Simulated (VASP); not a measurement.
# A VASP study of AlFe (LDA): structure first, properties next

Wanted: the relaxed cell of AlFe and its properties. The steps: magnetic order: ferromagnetic, magnetic order: antiferromagnetic, q = (0, 0, 1/2), magnetic order: antiferromagnetic, q = (1/2, 1/2, 1/2), magnetic order: antiferromagnetic, q = (1/2, 1/2, 0), the orders side by side, relaxing cell and atoms (LDA), second relaxation, single point with fields (LDA), bands along the symmetry lines (LDA), density of states (LDA), electric field gradients (LDA), independent-particle dielectric function (LDA) and bands along the symmetry lines (LDA), changed input. The start is a cell from a database of measured crystal structures.

Calculated with VASP 6.6.1; LDA, spin-polarised from a ferromagnetic start (one magnetic atom a cell); plane waves and PAW (Al, Fe), in the first sound run; inputs show where later runs differ.

**1. The starting structure**

Symmetry: Pm-3m, No. 221, cubic system. The conventional cell has a = 2.910 Å, b = 2.910 Å, c = 2.910 Å, α = 90.00°, β = 90.00°, γ = 90.00°. Nearest to Al lie 8 Fe at 2.52 Å. Fe has 8 Al at 2.52 Å nearest. Farther neighbours are not listed.

**2. Magnetic order: ferromagnetic**

The properties of a magnet depend on its order, so a few collinear patterns are compared first on the cell as listed, beginning with all moments parallel. LDA, the lowest rung, knows the local density alone.

Contents of INCAR:

```
SYSTEM = AlFe
PREC = Accurate
ENCUT = 400
EDIFF = 1E-06
NELM = 100
ISMEAR = 1
SIGMA = 0.2
LREAL = .FALSE.
ALGO = Normal
GGA = CA
NBANDS = 14
ISPIN = 2
MAGMOM = 0 3
LASPH = .TRUE.
LMAXMIX = 4
LORBIT = 11
LWAVE = .FALSE.
LCHARG = .FALSE.
KPAR = 4
ISIF = 2
```

Contents of POSCAR:

```
AlFe
1.0
    2.9100000000      0.0000000000      0.0000000000
    0.0000000000      2.9100000000      0.0000000000
    0.0000000000      0.0000000000      2.9100000000
Al Fe
1 1
Direct
    0.0000000000      0.0000000000      0.0000000000
    0.5000000000      0.5000000000      0.5000000000
```

Contents of KPOINTS:

```
Automatic mesh
0
Gamma
8 8 8
0 0 0
```

The projector-augmented-wave data sets are Al and Fe (LDA family, release 64).

Command:

```sh
mpirun -np 4 vasp_std
```

What it wrote:

```text
[banner, memory and clock lines left out]
running    4 mpi-ranks, on    1 nodes
 distrk:  each k-point on    1 cores,    4 groups
 distr:  one band on    1 cores,    1 groups

 POSCAR found type information on POSCAR AlFe
 POSCAR found :  2 types and       2 ions
 LDA part: xc-table for (Slater(with rela. corr.)+CA(PZ))
 , standard interpolation
 POSCAR, INCAR and KPOINTS ok, starting setup
 FFT: planning ... GRIDC
 FFT: planning ... GRID_SOFT
 FFT: planning ... GRID
 WAVECAR not read
 entering main loop
       N       E                     dE             d eps       ncg     rms          rms(c)
DAV:   1     0.231347640948E+02    0.23135E+02   -0.39522E+03  2032   0.663E+02
DAV:   2    -0.144036735657E+02   -0.37538E+02   -0.33114E+02  2044   0.132E+02
DAV:   3    -0.155424991459E+02   -0.11388E+01   -0.11194E+01  2596   0.264E+01
DAV:   4    -0.155582374892E+02   -0.15738E-01   -0.15733E-01  2290   0.278E+00
DAV:   5    -0.155586562662E+02   -0.41878E-03   -0.41877E-03  2634   0.513E-01    0.147E+01
DAV:   6    -0.177027884271E+02   -0.21441E+01   -0.47338E+01  2266   0.853E+01    0.181E+01
DAV:   7    -0.142575425391E+02    0.34452E+01   -0.28369E+01  2318   0.562E+01    0.280E+00
DAV:   8    -0.142124128761E+02    0.45130E-01   -0.18377E-01  2574   0.373E+00    0.153E+00
DAV:   9    -0.141956412564E+02    0.16772E-01   -0.31359E-02  2598   0.191E+00    0.891E-01
DAV:  10    -0.141928570911E+02    0.27842E-02   -0.11763E-03  2462   0.268E-01    0.203E-01
DAV:  11    -0.141927993767E+02    0.57714E-04   -0.14300E-04  2524   0.131E-01    0.104E-01
DAV:  12    -0.141927946630E+02    0.47137E-05   -0.32918E-05  2674   0.656E-02    0.294E-02
DAV:  13    -0.141927916036E+02    0.30594E-05   -0.52114E-06  2320   0.284E-02    0.147E-02
DAV:  14    -0.141927901552E+02    0.14483E-05   -0.11201E-07  1232   0.396E-03    0.523E-03
DAV:  15    -0.141927899380E+02    0.21722E-06   -0.58236E-08  1202   0.263E-03
   1 F= -.14192790E+02 E0= -.14192756E+02  d E =-.103178E-03  mag=     0.7536
```

Elapsed: 6.8 s, on 4 MPI ranks of AMD EPYC 7R43, shared host; peak memory 0.39 GiB.

Lines that name or quote the potential files are left out of all logs, and their timing lines are given in words.

Parts of OUTCAR (step 2):

```text
ion  position               nearest neighbor table
   1  0.000  0.000  0.000-   2 2.52   2 2.52   2 2.52   2 2.52   2 2.52   2 2.52   2 2.52   2 2.52

  LATTYP: Found a simple cubic cell.
 ALAT       =     2.9100000000

 Subroutine GETGRP returns: Found 48 space group operations
 (whereof 48 operations were pure point group operations)

The static configuration has the point symmetry O_h .

 Found     35 irreducible k-points:

   k-points           NKPTS =     35   k-points in BZ     NKDIM =     35   number of bands    NBANDS=     14

   dimension x,y,z NGX =    20 NGY =   20 NGZ =   20
   dimension x,y,z NGXF=    40 NGYF=   40 NGZF=   40

   ENCUT  =  400.0 eV  29.40 Ry    5.42 a.u.   4.75  4.75  4.75*2*pi/ulx,y,z

   NELECT =      11.0000    total number of electrons

 k-points in reciprocal lattice and weights: Automatic mesh
   0.00000000  0.00000000  0.00000000       0.002
   0.12500000  0.00000000  0.00000000       0.012
   0.25000000  0.00000000  0.00000000       0.012
   0.37500000  0.00000000  0.00000000       0.012
   0.50000000  0.00000000  0.00000000       0.006
   0.12500000  0.12500000  0.00000000       0.023
   0.25000000  0.12500000  0.00000000       0.047
   0.37500000  0.12500000  0.00000000       0.047
   0.50000000  0.12500000  0.00000000       0.023
[...]
0.50000000  0.50000000  0.37500000       0.012
   0.50000000  0.50000000  0.50000000       0.002

 average (electrostatic) potential at core
       1 -70.0154       2 -41.6944

 E-fermi :   7.4298

 spin component 1
 k-point     1 :       0.0000    0.0000    0.0000
  band No.  band energies     occupation
    ...
      2       4.9745      1.00000
      3       4.9745      1.00000
      4       7.1064      1.02229
      5       7.1064      1.02229
      6       7.1064      1.02229
      7      13.5234      0.00000
      8      13.5234      0.00000
      9      13.5234      0.00000
     10      16.5921      0.00000
     11      16.5921      0.00000
    ...

 k-point     2 :       0.1250    0.0000    0.0000
  band No.  band energies     occupation
    ...
      2       4.9400      1.00000
      3       5.0526      1.00000
      4       6.9477      1.00171
      5       6.9477      1.00171
      6       7.1233      1.02619
      7      11.6499      0.00000
      8      13.9266      0.00000
      9      13.9266      0.00000
     10      16.5374      0.00000
     11      18.2081      0.00000
    ...

 k-point     3 :       0.2500    0.0000    0.0000
  band No.  band energies     occupation
    ...
      2       4.5627      1.00000
      3       5.2494      1.00000
      4       6.6067      1.00000
      5       6.6067      1.00000
      6       7.1643      1.03405
      7       9.4214     -0.00000
      8      15.0104      0.00000
      9      15.0104      0.00000
     10      16.3867      0.00000
     11      19.7997      0.00000
    ...

 k-point     4 :       0.3750    0.0000    0.0000
  band No.  band energies     occupation
    ...
      2       3.2841      1.00000
      3       5.4591      1.00000
      4       6.3093      1.00000
      5       6.3093      1.00000
      6       7.2058      1.03352
      7       8.3683     -0.00000
      8      16.2048      0.00000
      9      16.5692      0.00000
     10      16.5692      0.00000
     11      20.8542      0.00000
    ...

 k-point     5 :       0.5000    0.0000    0.0000
  band No.  band energies     occupation
    ...
      2       1.5660      1.00000
      3       5.5500      1.00000
      4       6.1954      1.00000
      5       6.1954      1.00000
      6       7.2228      1.02840
      7       8.1724     -0.00000
      8      16.1181      0.00000
      9      18.2010      0.00000
     10      18.2010      0.00000
     11      18.8829      0.00000
    ...

 k-point     6 :       0.1250    0.1250    0.0000
  band No.  band energies     occupation
    ...
      2       4.9981      1.00000
      3       5.0603      1.00000
      4       6.7627      1.00001
      5       6.9314      1.00120
      6       7.0069      1.00542
      7      11.6756      0.00000
      8      12.3136      0.00000
      9      14.3183      0.00000
     10      17.3124      0.00000
     11      19.3294      0.00000
    ...

  Total       -2.4807631     -2.4807631     -2.4807631     -0.0000000      0.0000000     -0.0000000
  in kB     -161.2935143   -161.2935143   -161.2935143     -0.0000000      0.0000000     -0.0000000
  external PRESSURE =    -161.2935143 kB  Pullay stress =       0.0000000 kB

  energy-cutoff  :      400.00
  volume of cell :       24.64
      direct lattice vectors                 reciprocal lattice vectors
     2.910000000  0.000000000  0.000000000     0.343642612  0.000000000  0.000000000
     0.000000000  2.910000000  0.000000000     0.000000000  0.343642612  0.000000000
     0.000000000  0.000000000  2.910000000     0.000000000  0.000000000  0.343642612

 POSITION                                       TOTAL-FORCE (eV/Angst)
 -----------------------------------------------------------------------------------
      0.00000      0.00000      0.00000         0.000000      0.000000      0.000000
      1.45500      1.45500      1.45500         0.000000      0.000000      0.000000
 -----------------------------------------------------------------------------------
    total drift:                               -0.000000      0.000000      0.000000

  FREE ENERGIE OF THE ION-ELECTRON SYSTEM (eV)
  ---------------------------------------------------
  free  energy   TOTEN  =       -14.1927899380 eV

  energy  without entropy=      -14.1926867602  energy(sigma->0) =      -14.19275555

 total charge
# of ion       s       p       d       tot
------------------------------------------
    1        0.401   0.426   0.000   0.827
    2        0.419   0.470   6.481   7.371
--------------------------------------------------
tot          0.821   0.896   6.481   8.198

 magnetization (x)
# of ion       s       p       d       tot
------------------------------------------
    1       -0.007  -0.014   0.000  -0.021
    2        0.001   0.009   0.766   0.776
--------------------------------------------------
tot         -0.006  -0.006   0.766   0.755

[... 6 further parts left out ...]
```

The k-mesh is coarse for a metal. At this level the cell is under a tension of 16.1 GPa, so at these settings it is away from equilibrium.

Numbers from this step:

```
SCF cycles                                        : 15
electrons                                         : 11
bands                                             : 14
irreducible k-points                              : 35
symmetry operations                               : 48
free energy (TOTEN)                               : -14.19 eV
Fermi energy                                      : 7.430 eV
pressure                                          : -16.13 GPa
moment of the cell, from the last line of the log : 0.7536 μB
metallic                                          : yes
```

Spin moment in the PAW sphere by atom:

| atom | spin moment in the PAW sphere (μB) |
| --- | --- |
| Al1 | -0.021 |
| Fe2 | 0.776 |

The run ends ferromagnetic with a largest moment of 0.78 μB, and the mesh shows no gap.

**3. Magnetic order: antiferromagnetic, q = (0, 0, 1/2)**

This step: LDA, spin-polarised from an antiferromagnetic start; plane waves and PAW (Al, Fe) (VASP 6.6.1).

System of this step: AlFe. Symmetry: Pm-3m, No. 221, cubic system. Conventional cell: a = 2.910 Å, b = 2.910 Å, c = 2.910 Å, α = 90.00°, β = 90.00°, γ = 90.00°. Nearest to Al lie 8 Fe at 2.52 Å. Fe has 8 Al at 2.52 Å nearest. Farther neighbours are not listed.

Next, a pattern with opposite moments, which needs a doubled cell; q is given in the reciprocal vectors of the primitive cell.

Changes to INCAR since step 2:

```diff
@@ -10,5 +10,5 @@
 GGA = CA
-NBANDS = 14
+NBANDS = 19
 ISPIN = 2
-MAGMOM = 0 3
+MAGMOM = 0 0 3 -3
 LASPH = .TRUE.
```

Contents of POSCAR:

```
AlFe
1.0
    2.9100000000      0.0000000000      0.0000000000
    0.0000000000      2.9100000000      0.0000000000
    0.0000000000      0.0000000000      5.8200000000
Al Fe
2 2
Direct
    0.0000000000      0.0000000000      0.0000000000
    0.0000000000      0.0000000000      0.5000000000
    0.5000000000      0.5000000000      0.2500000000
    0.5000000000      0.5000000000      0.7500000000
```

Contents of KPOINTS:

```
Automatic mesh
0
Gamma
8 8 4
0 0 0
```

Command:

```sh
mpirun -np 4 vasp_std
```

What it wrote:

```text
[banner, memory and clock lines left out]
running    4 mpi-ranks, on    1 nodes
 distrk:  each k-point on    1 cores,    4 groups
 distr:  one band on    1 cores,    1 groups

 POSCAR found type information on POSCAR AlFe
 POSCAR found :  2 types and       4 ions
 LDA part: xc-table for (Slater(with rela. corr.)+CA(PZ))
 , standard interpolation
 POSCAR, INCAR and KPOINTS ok, starting setup
 FFT: planning ... GRIDC
 FFT: planning ... GRID_SOFT
 FFT: planning ... GRID
 WAVECAR not read
 entering main loop
       N       E                     dE             d eps       ncg     rms          rms(c)
DAV:   1     0.983583719038E+02    0.98358E+02   -0.75014E+03  3428   0.985E+02
DAV:   2    -0.267232052915E+02   -0.12508E+03   -0.11762E+03  3420   0.239E+02
DAV:   3    -0.313396551185E+02   -0.46164E+01   -0.44649E+01  4162   0.588E+01
DAV:   4    -0.314571023327E+02   -0.11745E+00   -0.11712E+00  4589   0.822E+00
DAV:   5    -0.314601114970E+02   -0.30092E-02   -0.30084E-02  4250   0.133E+00    0.205E+01
DAV:   6    -0.354631340437E+02   -0.40030E+01   -0.63273E+01  4274   0.130E+02    0.271E+01
DAV:   7    -0.283352116482E+02    0.71279E+01   -0.41059E+01  4146   0.889E+01    0.414E+00
DAV:   8    -0.283654934246E+02   -0.30282E-01   -0.65021E-01  4172   0.661E+00    0.258E+00
DAV:   9    -0.283398768336E+02    0.25617E-01   -0.73094E-02  5209   0.358E+00    0.131E+00
DAV:  10    -0.283344381933E+02    0.54386E-02   -0.18294E-02  5331   0.167E+00    0.536E-01
DAV:  11    -0.283336532060E+02    0.78499E-03   -0.17112E-03  4706   0.431E-01    0.160E-01
DAV:  12    -0.283336796075E+02   -0.26402E-04   -0.15009E-04  5019   0.182E-01    0.126E-01
DAV:  13    -0.283336456338E+02    0.33974E-04   -0.12670E-05  5268   0.403E-02    0.512E-02
DAV:  14    -0.283336438702E+02    0.17636E-05   -0.62484E-06  4545   0.315E-02    0.922E-03
DAV:  15    -0.283336431789E+02    0.69125E-06   -0.10247E-06  2182   0.121E-02
   1 F= -.28333643E+02 E0= -.28330738E+02  d E =-.871665E-02  mag=     0.0000
```

It took 17 s on 4 MPI ranks; peak memory 0.56 GiB; 64 s of CPU time.

From OUTCAR (step 3):

```text
  LATTYP: Found a simple tetragonal cell.
 ALAT       =     2.9100000000
 C/A-ratio  =     2.0000000000

 Subroutine GETGRP returns: Found 16 space group operations
 (whereof 16 operations were pure point group operations)

The static configuration has the point symmetry D_4h.

 Found     45 irreducible k-points:

   k-points           NKPTS =     45   k-points in BZ     NKDIM =     45   number of bands    NBANDS=     19

   dimension x,y,z NGX =    20 NGY =   20 NGZ =   40
   dimension x,y,z NGXF=    40 NGYF=   40 NGZF=   80

   ENCUT  =  400.0 eV  29.40 Ry    5.42 a.u.   4.75  4.75  9.49*2*pi/ulx,y,z

   NELECT =      22.0000    total number of electrons

 E-fermi :   7.3648

 spin component 1
 k-point     1 :       0.0000    0.0000    0.0000
  band No.  band energies     occupation
    ...
      5       5.1639      1.00000
      6       5.8779      1.00000
      7       6.3997      1.00000
      8       6.3997      1.00000
      9       7.1963      1.00006
     10       7.5336     -0.00054
     11       7.5336     -0.00054
     12       7.8689     -0.00106
     13       8.4524     -0.00000
     14      13.5504      0.00000
    ...

 k-point     2 :       0.1250    0.0000    0.0000
  band No.  band energies     occupation
    ...
      6       5.9389      1.00000
      7       6.2815      1.00000
      8       6.4325      1.00000
      9       7.0480      1.02382
     10       7.3579      0.52878
     11       7.5536     -0.01832
     12       7.7108     -0.01724
     13       8.4415     -0.00000
     14      11.7248      0.00000
     15      13.9621      0.00000
    ...

 k-point     3 :       0.2500    0.0000    0.0000
  band No.  band energies     occupation
    ...
      6       5.9757      1.00000
      7       6.0586      1.00000
      8       6.5127      1.00000
      9       6.7225      1.00003
     10       6.9736      1.00919
     11       7.3700      0.47783
     12       7.6024     -0.03524
     13       8.3781     -0.00000
     14       9.5943     -0.00000
     15      13.3204      0.00000
    ...

 k-point     4 :       0.3750    0.0000    0.0000
  band No.  band energies     occupation
    ...
      7       6.0255      1.00000
      8       6.4334      1.00000
      9       6.5944      1.00000
     10       6.6247      1.00000
     11       7.0704      1.02888
     12       7.6525     -0.03028
     13       8.1490     -0.00000
     14       8.6985     -0.00000
     15      11.4323      0.00000
     16      11.9748      0.00000
    ...

  Total       -5.0919293     -5.0919293     -4.6883405      0.0000000     -0.0000000      0.0000000
  in kB     -165.5327704   -165.5327704   -152.4125615      0.0000000     -0.0000000      0.0000000
  external PRESSURE =    -161.1593674 kB  Pullay stress =       0.0000000 kB

  energy-cutoff  :      400.00
  volume of cell :       49.28
      direct lattice vectors                 reciprocal lattice vectors
     2.910000000  0.000000000  0.000000000     0.343642612  0.000000000  0.000000000
     0.000000000  2.910000000  0.000000000     0.000000000  0.343642612  0.000000000
     0.000000000  0.000000000  5.820000000     0.000000000  0.000000000  0.171821306

 POSITION                                       TOTAL-FORCE (eV/Angst)
 -----------------------------------------------------------------------------------
      0.00000      0.00000      0.00000         0.000000     -0.000000      0.000000
      0.00000      0.00000      2.91000         0.000000     -0.000000      0.000000
      1.45500      1.45500      1.45500         0.000000      0.000000      0.000000
      1.45500      1.45500      4.36500         0.000000      0.000000      0.000000
 -----------------------------------------------------------------------------------
    total drift:                               -0.000000     -0.000000      0.000000

  FREE ENERGIE OF THE ION-ELECTRON SYSTEM (eV)
  ---------------------------------------------------
  free  energy   TOTEN  =       -28.3336431789 eV

  energy  without entropy=      -28.3249265306  energy(sigma->0) =      -28.33073763

 total charge
# of ion       s       p       d       tot
------------------------------------------
    1        0.401   0.426   0.000   0.827
    2        0.401   0.426   0.000   0.827
    3        0.419   0.472   6.478   7.369
    4        0.419   0.472   6.478   7.369
--------------------------------------------------
tot          1.640   1.795  12.956  16.391

 magnetization (x)
# of ion       s       p       d       tot
------------------------------------------
    1        0.000   0.000   0.000   0.000
    2        0.000   0.000   0.000   0.000
    3        0.001  -0.000   0.696   0.697
    4       -0.001   0.000  -0.696  -0.697
--------------------------------------------------
tot          0.000   0.000   0.000   0.000

[... 6 further parts left out ...]
```

Numbers from this step:

```
electrons               : 22
bands                   : 19
irreducible k-points    : 45
symmetry operations     : 16
free energy (TOTEN)     : -28.33 eV
energy at zero smearing : -28.33 eV
Fermi energy            : 7.365 eV
pressure                : -16.12 GPa
```

Spin moment in the PAW sphere by atom:

| atom | spin moment in the PAW sphere (μB) |
| --- | --- |
| Al1 | 0.000 |
| Al2 | 0.000 |
| Fe3 | 0.697 |
| Fe4 | -0.697 |

The energy lies +13.7 meV an atom from the first pattern. The run ends antiferromagnetic with a largest moment of 0.70 μB, and the mesh shows no gap.

(Continued in part 2 of 6.)

[Lines on the potential files, build, host, timing and source positions are cut from VASP's logs without a mark.]

[Logs are printed without paths, hosts, clocks, repeated set-up lines and the standing remarks that a program may print on its own settings, such as how far it seeks lower states.]

[Hosts, paths, dates, database ids (printed as entryN), source tags and the programs' standing remarks are cut or masked in the printed files.]

[A measured line is paired with the nearest computed mode of its activity, which favours agreement.]

[In band tables of VASP the shares of atoms and orbitals are scaled to a sum of 1 inside the atoms' spheres.]
